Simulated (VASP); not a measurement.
The cell holds one Na (bcc) (110) slab, with vacuum along c, ions free to move until forces fall under 0.03 eV/Å, no reconstruction beyond this cell, dipole correction on.

Given:

```xyz
3
Lattice="3.6277 0.0000 0.0000 -1.2092 3.4202 0.0000 0.0000 0.0000 23.6358" Properties=species:S:1:pos:R:3 pbc="T T T"
Na     1.2092     1.7101     8.8631
Na     0.0000     0.0000    11.8179
Na     1.2092     1.7101    14.7728
```

Computed with PBE GGA, VASP's PBE PAW potentials (set 64) (plane waves; VASP). Settings: 400 eV cut-off, 8×8×1 Γ-centred mesh, first-order Methfessel-Paxton smearing of 0.10 eV, potentials Na_pv.

Slab and bulk use different k-meshes, so the surface energy is good to a few per cent at best.

**Question.** Predict its surface energy, work function, band gap (on the k-mesh).

**Answer.** 
* **surface energy**: 0.22 J/m^2
* **work function**: 2.85 eV
* **band gap (on the k-mesh)**: none (metal, semimetal or under 0.01 eV)

The cell is a thin slab with vacuum, built from Na (bcc): (110) face.
